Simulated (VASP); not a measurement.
The system is HfTeSe.

```xyz
6
Lattice="3.8500 0.0000 0.0000 -1.9250 3.3342 0.0000 0.0000 0.0000 12.4000" Properties=species:S:1:pos:R:3 pbc="T T T"
Hf    0.0000    0.0000    3.1000
Hf    0.0000    0.0000    9.3000
Te    0.0000    2.2228    4.8360
Te    1.9250    1.1114    7.5640
Se    1.9250    1.1114    1.6368
Se    0.0000    2.2228   10.7632
```

The cell was built by a generator and needn't be a form met in nature.

```yaml
Program: VASP 6.6.1
Task: relaxation of cell and atoms
Functional: PBE
Potentials_or_basis: VASP PAW PBE potentials, release 64 (Hf_pv, Te, Se)
Cutoff: 520 eV
k_mesh: 4 × 4 × 2
Occupations: gaussian, width 0.15 eV
Spin: no spin polarisation
```

At the start: pressure 5.3 GPa; volume 26.53 Å³/atom.

Question: How do energy, volume and symmetry change on relaxing?

Answer: Over 18 steps the energy falls by 65.2 meV/atom and the volume is 30.15 Å³/atom (+13.6 %); space group P-3m1 (No. 164, to 0.05 Å).

Step by step:
```
step  energy change (eV)  largest force (eV/Å)  pressure (GPa)  volume (Å³)
   1              0.0000                0.8776            5.34       159.17
   2             -0.0263                1.1370           -4.46       180.39
   3             -0.2122                0.3645           -0.37       169.65
   4             -0.2123                0.3707           -0.30       169.43
   5             -0.2536                0.3647           -0.01       169.56
   6             -0.2862                0.4980            0.51       169.72
   7             -0.3163                0.4318            0.28       171.16
   8             -0.3644                0.2833           -0.38       175.38
   9             -0.3666                0.2619           -0.32       176.19
  10             -0.3642                0.3574           -0.57       177.77
  11             -0.3670                0.2646           -0.66       176.75
  12             -0.3670                0.2560           -0.57       176.41
  13             -0.3732                0.1702            0.97       175.19
  14             -0.3755                0.1476            0.49       175.62
  15             -0.3846                0.0668            0.40       177.37
  16             -0.3901                0.0854            0.24       180.04
  17             -0.3903                0.1086           -0.22       182.01
  18             -0.3913                0.0595           -0.14       180.89
```

Final structure:
```
CELL_PARAMETERS angstrom
3.83374 0.00000 0.00000
-1.91687 3.32012 0.00000
0.00000 0.00000 14.21146
ATOMIC_POSITIONS crystal
Hf 0.00000 0.00000 0.24156
Hf 0.00000 0.00000 0.75844
Te 0.33333 0.66667 0.37520
Te 0.66667 0.33333 0.62480
Se 0.66667 0.33333 0.13609
Se 0.33333 0.66667 0.86391
```

Caveat: the k mesh is coarse (spacing up to 0.47 Å⁻¹), so the values aren't converged; this functional lacks dispersion, which binds the layers, so the pressure and a relaxed spacing across them are unreliable.

Timing: the PBE cell relaxation behind this (6 atoms in its input) took 89 s on 2 MPI ranks of AMD EPYC 9R45 (Zen 5). The command was `mpirun -np 2 vasp_std > vasp.out`. The host was shared with other jobs.
